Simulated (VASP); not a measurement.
# Li2Pd (P6/mmm) in VASP: a series of runs, part 2 of 2

VASP 6.6.1. The steps go on from the part before.

## (4) Single point, PBEsol

This run uses another cell than the first one, of 13.51 Å³/atom.

INCAR reads:

```
  PREC = Accurate
  ENCUT = 520
  EDIFF = 1E-7
  ISMEAR = -1
  SIGMA = 0.1
  LREAL = F
  LASPH = T
  NELM = 60
  ALGO = Normal
  ISIF = 2
  LWAVE = F
  LCHARG = F
  GGA = PS
  NBANDS = 15
```

KPOINTS reads:

```
Automatic mesh
0
Gamma
  6 6 8
```

POSCAR reads:

```
Li2Pd
1.0
    4.1654529077      0.0000000000      0.0000000000
   -2.0827264539      3.6073880364      0.0000000000
    0.0000000000      0.0000000000      2.6963681928
Pd Li
1 2
Direct
    0.0000000000      0.0000000000      0.0000000000
    0.3333333333      0.6666666667      0.5000000000
    0.6666666667      0.3333333333      0.5000000000
```

Potentials or basis: VASP PAW PBE potentials, release 64 (Pd, Li_sv).

Started as:

```sh
$ cat potpaw_PBE.64/Pd/POTCAR potpaw_PBE.64/Li_sv/POTCAR > POTCAR
$ mpirun -np 1 vasp_std > vasp.out
```

OUTCAR:

```text
PREC = Accurate
   ENCUT = 520
   EDIFF = 1E-7
   ISMEAR = -1
   LREAL = F
   LASPH = T
   NELM = 60
   ISIF = 2
   GGA = PS

 ion  position               nearest neighbor table
   1  0.000  0.000  0.000-   2 2.76   3 2.76   2 2.76   3 2.76   3 2.76   3 2.76   2 2.76   2 2.76
                             3 2.76   3 2.76   2 2.76   2 2.76
   2  0.333  0.667  0.500-   3 2.40   3 2.40   3 2.40   1 2.76   1 2.76   1 2.76   1 2.76   1 2.76
                             1 2.76
   3  0.667  0.333  0.500-   2 2.40   2 2.40   2 2.40   1 2.76   1 2.76   1 2.76   1 2.76   1 2.76
                             1 2.76

  LATTYP: Found a hexagonal cell.
 ALAT       =     4.1654529077
 C/A-ratio  =     0.6473169311

  Lattice vectors:

 A1 = (   4.1654529077,   0.0000000000,   0.0000000000)
 A2 = (  -2.0827264539,   3.6073880364,   0.0000000000)
 A3 = (   0.0000000000,   0.0000000000,   2.6963681928)

Analysis of symmetry for initial positions (statically):
=====================================================================
 Subroutine PRICEL returns:
 Original cell was already a primitive cell.

 Routine SETGRP: Setting up the symmetry group for a
 hexagonal supercell.

 Subroutine GETGRP returns: Found 24 space group operations
 (whereof 24 operations were pure point group operations)
 out of a pool of 24 trial point group operations.

The static configuration has the point symmetry D_6h.

Analysis of symmetry for dynamics (positions and initial velocities):
=====================================================================
 Subroutine PRICEL returns:
 Original cell was already a primitive cell.

 Routine SETGRP: Setting up the symmetry group for a
 hexagonal supercell.

 Subroutine GETGRP returns: Found 24 space group operations
 (whereof 24 operations were pure point group operations)
 out of a pool of 24 trial point group operations.

The dynamic configuration has the point symmetry D_6h.

 Subroutine INISYM returns: Found 24 space group operations
 (whereof 24 operations are pure point group operations),
 and found     1 'primitive' translations

----------------------------------------------------------------------------------------

                                     Primitive cell

  volume of cell :      40.5167

  direct lattice vectors                    reciprocal lattice vectors
     4.165452908  0.000000000  0.000000000     0.240069933  0.138604440  0.000000000
    -2.082726454  3.607388036  0.000000000     0.000000000  0.277208881  0.000000000
     0.000000000  0.000000000  2.696368193     0.000000000  0.000000000  0.370869232

  length of vectors
     4.165452908  4.165452908  2.696368193     0.277208881  0.277208881  0.370869232

  position of ions in fractional coordinates (direct lattice)
     0.000000000  0.000000000  0.000000000
     0.333333333  0.666666667  0.500000000
     0.666666667  0.333333333  0.500000000

  ion indices of the primitive-cell ions
   primitive index   ion index
                 1           1
                 2           2
                 3           3

----------------------------------------------------------------------------------------

 KPOINTS: Automatic mesh

Automatic generation of k-mesh.
 Grid dimensions read from file:
 generate k-points for:    6    6    8

 Generating k-lattice:

  Cartesian coordinates                     Fractional coordinates (reciprocal lattice)
[... 47 lines left out ...]
   ions per type =               1   2
   NGX,Y,Z   is equivalent  to a cutoff of  12.77, 12.77, 12.33 a.u.
   NGXF,Y,Z  is equivalent  to a cutoff of  25.54, 25.54, 24.66 a.u.
 SYSTEM =  unknown system
   PREC   = accura    normal or accurate (medium, high low for compatibility)
   ISTART =      0    job   : 0-new  1-cont  2-samecut
   ICHARG =      2    charge: 1-file 2-atom 10-const
   ISPIN  =      1    spin polarized calculation?
   LNONCOLLINEAR =      F non collinear calculations
   LSORBIT =      F    spin-orbit coupling
   LASPH  =      T    aspherical Exc in radial PAW
   ENCUT  =  520.0 eV  38.22 Ry    6.18 a.u.   7.74  7.74  5.01*2*pi/ulx,y,z
   NELM   =     60;   NELMIN=  2; NELMDL= -5     # of ELM steps
   EDIFF  = 0.1E-06   stopping-criterion for ELM
   LREAL  =      F    real-space projection
   EDIFFG = 0.1E-05   stopping-criterion for IOM
   NSW    =      0    number of steps for IOM
   IBRION =     -1    ionic relax: 0-MD 1-quasi-New 2-CG
   NFREE  =      0    steps in history (QN), initial steepest desc. (CG)
   ISIF   =      2    stress and relaxation
   ISYM   =      2    0-nonsym 1-usesym 2-fastsym
   POTIM  = 0.5000    time-step for ionic-motion
   TEBEG  =    0.0;   TEEND  =   0.0 temperature during run
   PSTRESS=    0.0 pullay stress
   NELECT =      16.0000    total number of electrons
   NUPDOWN=      -1.0000    fix difference up-down
   EMIN   =  10.00;   EMAX   =-10.00  energy-range for DOS
   EFERMI =   0.00;   METHOD = LEGACY
   ISMEAR =    -1;   SIGMA  =   0.10  broadening in eV -4-tet -1-fermi 0-gaus
   EFERMI_NEDOS =   21; number of points for ismear=-14 and -15
   IALGO  =     38    algorithm
   IMIX   =      4    mixing-type and parameters
     AMIX     =   0.40;   BMIX     =  1.00
     AMIX_MAG =   1.60;   BMIX_MAG =  1.00
  volume/ion in A,a.u.               =      13.51        91.14
  Fermi-wavevector in a.u.,A,eV,Ry     =   1.201075  2.269702 19.627502  1.442581
  Thomas-Fermi vector in A             =   2.336894
   LORBIT       =      0    0 simple, 1 ext, 2 COOP (PROOUT), +10 PAW based schemes
   GGA     = PS    functional components
   LHFCALC =     F    Hartree Fock is set to
   AEXX    =    0.0000 exact exchange contribution
   IVDW    =     0    specifies the selected vdW correction
   LEPSILON=     F    determine dielectric tensor
   LRPA    =     F    only Hartree local field effects (RPA)
 non-spin polarized calculation
  energy-cutoff  :      520.00
  volume of cell :       40.52
 maximum number of plane-waves:      1109
 NGX is ok and might be reduce to    32
   NGX = 15   NGY = 15   NGZ = 11

 number of electron      15.9999995 magnetization

 Free energy of the ion-electron system (eV)
  ---------------------------------------------------
  ext. energy  EPLUGINS =         0.00000000
  ---------------------------------------------------
  free energy    TOTEN  =       -10.89710399 eV

  energy without entropy =      -10.86956880  energy(sigma->0) =      -10.88333640

 E-fermi :   4.5833     XC(G=0): -10.1052

 val. band max:        4.5774192454   @ k =   0.5000   0.0000   0.3750
 cond. band min:       4.6330608061   @ k =   0.5000   0.0000   0.2500
 fundamental gap:      0.0556415607
 Fermi energy:         4.5832641138

 k-point     1 :       0.0000    0.0000    0.0000
  band No.  band energies     occupation
      1     -40.4172      2.00000
      2     -40.3006      2.00000
      3      -0.5379      2.00000
      4       0.9847      2.00000
      5       1.6901      2.00000
      6       1.6901      2.00000
      7       3.6481      1.99983
      8       3.6481      1.99983
      9       9.0050      0.00000
     10       9.0050      0.00000
     11      10.4287      0.00000
     12      10.4287      0.00000
     13      14.0343      0.00000
     14      15.4446      0.00000
[... 401 lines left out ...]
      2     -40.3042      2.00000
      3       1.3644      2.00000
      4       1.5422      2.00000
      5       1.9487      2.00000
      6       2.7246      2.00000
      7       2.7385      2.00000
      8       4.0772      1.98740
      9       6.6948      0.00000
     10      10.0051      0.00000
     11      10.1132      0.00000
     12      12.3508      0.00000
     13      13.3172      0.00000
     14      14.7557      0.00000
     15      16.6138      0.00000

 [... further k-points ...]

------------------------ aborting loop because EDIFF is reached ----------------------------------------

  FORCE on cell =-STRESS in cart. coord.  units (eV):
  Direction    XX          YY          ZZ          XY          YZ          ZX
  --------------------------------------------------------------------------------------
  -------------------------------------------------------------------------------------
  Total       -0.0176270     -0.0176270     -0.0428693      0.0000000     -0.0000000     -0.0000000
  in kB       -0.6970361     -0.6970361     -1.6952055      0.0000000     -0.0000000     -0.0000000
  external PRESSURE =      -1.0297592 kB  Pullay stress =       0.0000000 kB

 VOLUME and BASIS-vectors are now :
 -----------------------------------------------------------------------------
  energy-cutoff  :      520.00
  volume of cell :       40.52
      direct lattice vectors                 reciprocal lattice vectors
     4.165452908  0.000000000  0.000000000     0.240069933  0.138604440  0.000000000
    -2.082726454  3.607388036  0.000000000     0.000000000  0.277208881  0.000000000
     0.000000000  0.000000000  2.696368193     0.000000000  0.000000000  0.370869232

 POSITION                                       TOTAL-FORCE (eV/Angst)
 -----------------------------------------------------------------------------------
      0.00000      0.00000      0.00000        -0.000000      0.000000      0.000000
     -0.00000      2.40493      1.34818         0.000000      0.000000     -0.000000
      2.08273      1.20246      1.34818        -0.000000     -0.000000      0.000000
 -----------------------------------------------------------------------------------
    total drift:                                0.000000     -0.000000     -0.000000

  FREE ENERGIE OF THE ION-ELECTRON SYSTEM (eV)
  ---------------------------------------------------
  free  energy   TOTEN  =       -10.8971039948 eV

  energy  without entropy=      -10.8695688003  energy(sigma->0) =      -10.88333640
```

OSZICAR:

```text
N       E                     dE             d eps       ncg     rms          rms(c)
DAV:   1     0.777278029491E+02    0.77728E+02   -0.68367E+03  1050   0.109E+03
DAV:   2    -0.395292937859E+01   -0.81681E+02   -0.73364E+02  1232   0.247E+02
DAV:   3    -0.112595729191E+02   -0.73066E+01   -0.71387E+01  2043   0.490E+01
DAV:   4    -0.113560924468E+02   -0.96520E-01   -0.96407E-01  1134   0.796E+00
DAV:   5    -0.113575296068E+02   -0.14372E-02   -0.14369E-02  1556   0.766E-01    0.584E+00
DAV:   6    -0.110963344026E+02    0.26120E+00   -0.19645E+00  1127   0.143E+01    0.239E+00
DAV:   7    -0.109099382474E+02    0.18640E+00   -0.34372E-01  1141   0.597E+00    0.758E-01
DAV:   8    -0.108985595033E+02    0.11379E-01   -0.20348E-02  1482   0.935E-01    0.370E-01
DAV:   9    -0.108970303412E+02    0.15292E-02   -0.68051E-03  1366   0.759E-01    0.800E-02
DAV:  10    -0.108971079350E+02   -0.77594E-04   -0.19318E-04  1292   0.125E-01    0.206E-02
DAV:  11    -0.108971044330E+02    0.35020E-05   -0.29920E-05  1415   0.533E-02    0.436E-03
DAV:  12    -0.108971039844E+02    0.44861E-06   -0.75298E-07  1353   0.890E-03    0.439E-04
DAV:  13    -0.108971039948E+02   -0.10425E-07   -0.49519E-08  1094   0.158E-03
   1 F= -.10897104E+02 E0= -.10883336E+02  d E =-.275352E-01
```

stdout:

```text
POSCAR found type information on POSCAR PdLi
 POSCAR found :  2 types and       3 ions
 scaLAPACK will be used
 -----------------------------------------------------------------------------
|                                                                             |
|                                                                             |
|     You enforced a specific xc type in the INCAR file but a different       |
|     I HOPE YOU KNOW WHAT YOU ARE DOING!                                     |
|                                                                             |
 -----------------------------------------------------------------------------

 LDA part: xc-table for (Slater+PW92), standard interpolation
 POSCAR, INCAR and KPOINTS ok, starting setup
 FFT: planning ... GRIDC
 FFT: planning ... GRID_SOFT
 FFT: planning ... GRID
 WAVECAR not read
 entering main loop
```

Run time: 30 s. Hardware: 1 thread of Intel Xeon 8259CL, shared host; peak memory 0.16 GiB.

Results:

```
Free energy            : -10.8971 eV
Band gap on the k mesh : zero (bands 8 and 9 overlap by 2.50 eV)
```

Levels at points of the mesh, in eV from the Fermi level:
| k point | band 5 | band 6 | band 7 | band 8 | band 9 | band 10 | band 11 | band 12 |
| --- | --- | --- | --- | --- | --- | --- | --- | --- |
| (0.00, 0.00, 0.00) | -2.89 | -2.89 | -0.94 | -0.94 | 4.42 | 4.42 | 5.85 | 5.85 |
| (0.50, 0.00, 0.00) | -2.08 | -1.68 | -1.58 | -1.03 | -0.95 | 0.96 | 7.44 | 12.88 |
| (0.00, 0.00, 0.50) | -3.11 | -2.03 | -2.03 | 0.88 | 1.96 | 6.80 | 6.80 | 7.63 |
| (0.50, 0.00, 0.50) | -2.50 | -1.67 | -0.97 | 0.77 | 1.45 | 4.10 | 7.13 | 7.33 |

Caveat: the cutoff is under 1.25 times the usual one of these potentials, so pressure, stress and relaxed cells hold a basis-set (Pulay) error; the PAW data sets were made with another functional, which shifts forces and pressure a little.

## (5) Summary

```tsv
cell	k mesh	gap on the mesh (eV)
a = 4.168, b = 4.168, c = 2.719 Å, angles 90.0, 90.0, 120.0°, 3 atoms	7 × 7 × 5	none
a = 4.152, b = 4.152, c = 2.687 Å, angles 90.0, 90.0, 120.0°, 3 atoms	6 × 6 × 8	none
a = 4.165, b = 4.165, c = 2.696 Å, angles 90.0, 90.0, 120.0°, 3 atoms	6 × 6 × 8	none
```

Alike in all rows: task single point; level PBEsol; potentials or basis VASP PAW PBE potentials, release 64 (Pd, Li_sv); no spin polarisation; cutoff (eV) 520; smearing fermi-dirac 0.1 eV.

Caveats: some runs use coarse meshes; the cutoff is under 1.25 times the usual one of these potentials, so pressure, stress and relaxed cells hold a basis-set (Pulay) error; the PAW data sets were made with another functional, which shifts forces and pressure a little.

Total energies depend on the potentials used, so only differences within one code and one set of settings carry meaning.
